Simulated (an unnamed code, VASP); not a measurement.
# AsP in two plane-wave programs

Aim: how closely do two programs agree when they are given the same cell, functional and k mesh? The cell is taken from a series of runs on this material, whose earlier steps may have relaxed, scaled, displaced or heated it; both programs get it as it stands. Other levels of theory on this material are compared in a session of their own.

Main program and level: unnamed code; plane waves, with VASP 6.6.1 beside it; PBE, spin-orbit coupling.

## Step 1: Set-up

The cell holds 4 atoms: 2 P and 2 As. Its edges and angles: a = 3.439 Å, b = 3.439 Å, c = 34.200 Å, α = 90.0°, β = 90.0°, γ = 120.0°. Vacuum lies along c.

Structure file:

```xyz
4
Lattice="3.4393 0.0000 0.0000 -1.7196 2.9785 0.0000 0.0000 0.0000 34.2000" Properties=species:S:1:pos:R:3
P     0.0000    1.9857   15.6578
P     3.4393    0.0000   19.8621
As    1.7196    0.9928   14.3379
As    1.7196    0.9928   18.5463
```

## Step 2: VASP: single point, PBE, spin-orbit coupling

A single point takes one fixed geometry, so differences don't come from the geometry; what else differs is listed under the comparison.

Lines of VASP's logs that name or quote its potential files are left out.

The input, INCAR:

```
SYSTEM = AsP
PREC = Accurate
ENCUT = 400
EDIFF = 1E-06
NELM = 200
ISMEAR = -1
SIGMA = 0.02
LREAL = .FALSE.
ALGO = Normal
GGA = PE
LNONCOLLINEAR = .TRUE.
MAGMOM = 0 0 0 0 0 0 0 0 0 0 0 0
NBANDS = 32
GGA_COMPAT = .FALSE.
LASPH = .TRUE.
LSORBIT = .TRUE.
LORBIT = 11
LWAVE = .FALSE.
LCHARG = .FALSE.
ISIF = 2
LDIPOL = .TRUE.
IDIPOL = 3
DIPOL = 0.5 0.5 0.5
LVHAR = .TRUE.
EFERMI = MIDGAP
NELMDL = -8
KPAR = 2
```

The input, POSCAR:

```
AsP
1.0
    3.4392873884      0.0000000000      0.0000000000
   -1.7196436942      2.9785102493      0.0000000000
    0.0000000000      0.0000000000     34.2000000000
P As
2 2
Direct
    0.3333333333      0.6666666667      0.4578310758
    1.0000000000      0.0000000000      0.5807625269
    0.6666666666      0.3333333334      0.4192374731
    0.6666666666      0.3333333334      0.5422908274
```

The input, KPOINTS:

```
Automatic mesh
0
Gamma
6 6 1
0 0 0
```

PAW data sets: P and As (PBE family, release 64).

Run with:

```console
mpirun -np 2 vasp_ncl
```

Numbers of over 12 decimals in the logs are rounded to 6 here.

Log:

```text
[banner, memory and clock lines left out]
running    2 mpi-ranks, on    1 nodes
 distrk:  each k-point on    1 cores,    2 groups
 distr:  one band on    1 cores,    1 groups

 POSCAR found type information on POSCAR P As
 POSCAR found :  2 types and       4 ions
 LDA part: xc-table for (Slater+PW92), standard interpolation
 POSCAR, INCAR and KPOINTS ok, starting setup
 FFT: planning ... GRIDC
 FFT: planning ... GRID_SOFT
 FFT: planning ... GRID
 WAVECAR not read
 entering main loop
       N       E                     dE             d eps       ncg     rms          rms(c)
DAV:   1     0.129325101169E+03    0.12933E+03   -0.52550E+03   648   0.702E+02
DAV:   2    -0.220860251481E+01   -0.13153E+03   -0.12311E+03   968   0.151E+02
DAV:   3    -0.194827058990E+02   -0.17274E+02   -0.17158E+02   832   0.613E+01
DAV:   4    -0.199780026795E+02   -0.49530E+00   -0.49276E+00   856   0.130E+01
DAV:   5    -0.199904230457E+02   -0.12420E-01   -0.12358E-01   888   0.198E+00
DAV:   6    -0.199908708000E+02   -0.44775E-03   -0.44759E-03   864   0.389E-01
DAV:   7    -0.199908900493E+02   -0.19249E-04   -0.19249E-04   872   0.748E-02
DAV:   8    -0.199908913669E+02   -0.13176E-05   -0.13176E-05   824   0.185E-02    0.700E+00
DAV:   9    -0.198268336267E+02    0.16406E+00   -0.28453E-01   792   0.454E+00    0.436E+00
DAV:  10    -0.197964650514E+02    0.30369E-01   -0.29061E-01   728   0.355E+00    0.775E-01
DAV:  11    -0.197855792144E+02    0.10886E-01   -0.74975E-02   736   0.206E+00    0.272E-01
DAV:  12    -0.197856433979E+02   -0.64183E-04   -0.11654E-02   824   0.577E-01    0.181E-01
DAV:  13    -0.197854693299E+02    0.17407E-03   -0.14326E-03   776   0.221E-01    0.761E-02
DAV:  14    -0.197855218770E+02   -0.52547E-04   -0.37794E-04   800   0.105E-01    0.475E-02
[...]
DAV:  18    -0.197856159067E+02   -0.43514E-04   -0.11534E-05   696   0.134E-02    0.551E-03
DAV:  19    -0.197856433495E+02   -0.27443E-04   -0.27099E-06   696   0.571E-03    0.485E-03
DAV:  20    -0.197856579361E+02   -0.14587E-04   -0.61148E-07   624   0.292E-03    0.252E-03
DAV:  21    -0.197856752831E+02   -0.17347E-04   -0.15169E-06   632   0.357E-03    0.132E-03
DAV:  22    -0.197856807231E+02   -0.54399E-05   -0.15203E-07   592   0.165E-03    0.879E-04
DAV:  23    -0.197856879247E+02   -0.72017E-05   -0.18924E-07   568   0.151E-03    0.526E-04
DAV:  24    -0.197856908525E+02   -0.29278E-05   -0.70560E-08   552   0.827E-04    0.493E-04
DAV:  25    -0.197856916566E+02   -0.80407E-06   -0.11609E-08   424   0.529E-04
   1 F= -.19785692E+02 E0= -.19785692E+02  d E =-.224094E-07  mag=    -0.0000    -0.0000    -0.0000
```

From OUTCAR (step 2):

```text
ion  position               nearest neighbor table
   1  0.333  0.667  0.458-   3 2.38   3 2.38   3 2.38
   2  0.000  0.000  0.581-   4 2.38   4 2.38   4 2.38
   3  0.667  0.333  0.419-   1 2.38   1 2.38   1 2.38
   4  0.667  0.333  0.542-   2 2.38   2 2.38   2 2.38

  LATTYP: Found a hexagonal cell.
 ALAT       =     3.4392873884
 C/A-ratio  =     9.9439203933

 Subroutine GETGRP returns: Found  6 space group operations
 (whereof  6 operations were pure point group operations)

The static configuration has the point symmetry C_3v.

 Found     10 irreducible k-points:

   k-points           NKPTS =     10   k-points in BZ     NKDIM =     10   number of bands    NBANDS=     32

   dimension x,y,z NGX =    24 NGY =   24 NGZ =  224
   dimension x,y,z NGXF=    48 NGYF=   48 NGZF=  448

   ENCUT  =  400.0 eV  29.40 Ry    5.42 a.u.   5.61  5.61 55.77*2*pi/ulx,y,z

   NELECT =      20.0000    total number of electrons

 k-points in reciprocal lattice and weights: Automatic mesh
   0.00000000  0.00000000  0.00000000       0.028
   0.16666667 -0.00000000  0.00000000       0.083
  -0.16666667  0.00000000  0.00000000       0.083
   0.33333333  0.00000000  0.00000000       0.083
  -0.33333333  0.00000000  0.00000000       0.083
   0.50000000 -0.00000000  0.00000000       0.083
   0.16666667  0.16666667  0.00000000       0.167
   0.33333333  0.16666667  0.00000000       0.167
  -0.33333333 -0.16666667  0.00000000       0.167
   0.33333333  0.33333333  0.00000000       0.056

 dipolmoment           0.000000      0.000000      0.052096 electrons x Angstroem

 average (electrostatic) potential at core
       1 -91.6457       2 -91.1609       3 -57.6795       4 -57.2678

 E-fermi :  -2.2054

 k-point     1 :       0.0000    0.0000    0.0000
  band No.  band energies     occupation
    ...
     16      -3.2067      1.00000
     17      -3.0599      1.00000
     18      -3.0599      1.00000
     19      -2.5479      1.00000
     20      -2.5479      1.00000
     21      -0.6999      0.00000
     22      -0.6999      0.00000
     23      -0.0247      0.00000
     24      -0.0247      0.00000
     25       0.1220      0.00000
    ...

 k-point     2 :       0.1667   -0.0000    0.0000
  band No.  band energies     occupation
    ...
     16      -4.2364      1.00000
     17      -3.8471      1.00000
     18      -3.8450      1.00000
     19      -2.5546      1.00000
     20      -2.5182      1.00000
     21      -0.9225      0.00000
     22      -0.8952      0.00000
     23      -0.3997      0.00000
     24      -0.3704      0.00000
     25       0.8883      0.00000
    ...

 k-point     3 :      -0.1667    0.0000    0.0000
  band No.  band energies     occupation
    ...
     16      -4.2364      1.00000
     17      -3.8471      1.00000
     18      -3.8450      1.00000
     19      -2.5546      1.00000
     20      -2.5182      1.00000
     21      -0.9225      0.00000
     22      -0.8952      0.00000
     23      -0.3997      0.00000
     24      -0.3704      0.00000
     25       0.8883      0.00000
    ...

  Total        1.3885825      1.3885825      0.7281010      0.0000000     -0.0000000     -0.0000000
  in kB        6.3502175      6.3502175      3.3297264      0.0000000     -0.0000000     -0.0000000
  external PRESSURE =       5.3433871 kB  Pullay stress =       0.0000000 kB

  energy-cutoff  :      400.00
  volume of cell :      350.34
      direct lattice vectors                 reciprocal lattice vectors
     3.439287388  0.000000000  0.000000000     0.290757906  0.167869155  0.000000000
    -1.719643694  2.978510249  0.000000000     0.000000000  0.335738311  0.000000000
     0.000000000  0.000000000 34.200000000     0.000000000  0.000000000  0.029239766

 POSITION                                       TOTAL-FORCE (eV/Angst)
 -----------------------------------------------------------------------------------
     -0.00000      1.98567     15.65782         0.000000     -0.000000     -0.069040
      0.00000      0.00000     19.86208         0.000000     -0.000000      0.090649
      1.71964      0.99284     14.33792        -0.000000      0.000000     -0.099267
      1.71964      0.99284     18.54635         0.000000     -0.000000      0.077659
 -----------------------------------------------------------------------------------
    total drift:                                0.000000     -0.000000     -0.000489

  FREE ENERGIE OF THE ION-ELECTRON SYSTEM (eV)
  ---------------------------------------------------
  free  energy   TOTEN  =       -19.7856916566 eV

  energy  without entropy=      -19.7856916342  energy(sigma->0) =      -19.78569165

 vacuum level on the upper side and lower side of the slab         2.907         1.988

 Spin-Orbit-Coupling matrix elements
 Ion:    1  E_soc:     -0.0009332
 Ion:    2  E_soc:     -0.0009235
 Ion:    3  E_soc:     -0.0231682
 Ion:    4  E_soc:     -0.0230475

 total charge
# of ion       s       p       d       tot
------------------------------------------
    1        1.112   1.329   0.000   2.441
    2        1.107   1.336   0.000   2.444
    3        1.286   1.398   0.056   2.740
    4        1.288   1.395   0.060   2.743
--------------------------------------------------
tot          4.793   5.458   0.116  10.367

 magnetization (x)
# of ion       s       p       d       tot
------------------------------------------
    1        0.000   0.000   0.000   0.000
    2        0.000   0.000   0.000   0.000
    3        0.000  -0.000   0.000  -0.000
    4       -0.000   0.000   0.000  -0.000
--------------------------------------------------
tot         -0.000  -0.000   0.000  -0.000

 magnetization (y)
# of ion       s       p       d       tot
------------------------------------------
    1        0.000   0.000   0.000   0.000
    2        0.000   0.000   0.000   0.000
    3        0.000   0.000   0.000   0.000
    4        0.000   0.000   0.000   0.000
--------------------------------------------------
tot          0.000   0.000   0.000   0.000

 magnetization (z)
# of ion       s       p       d       tot
------------------------------------------
    1        0.000   0.000   0.000   0.000
    2        0.000   0.000   0.000   0.000
    3       -0.000   0.000   0.000   0.000
    4        0.000   0.000   0.000   0.000
--------------------------------------------------
tot          0.000   0.000   0.000   0.000

[... 3 further parts left out ...]
```

[end of part 1 of 2]

[Lines on the potential files, build, host, timing and source positions are cut from VASP's logs without a mark.]

[Logs are printed without paths, hosts, clocks, repeated set-up lines and the standing remarks that a program may print on its own settings, such as how far it seeks lower states.]

[Hosts, paths, dates, database ids (printed as entryN), source tags and the programs' standing remarks are cut or masked in the printed files.]

[VASP runs that did not converge can be left out without a line of their own.]
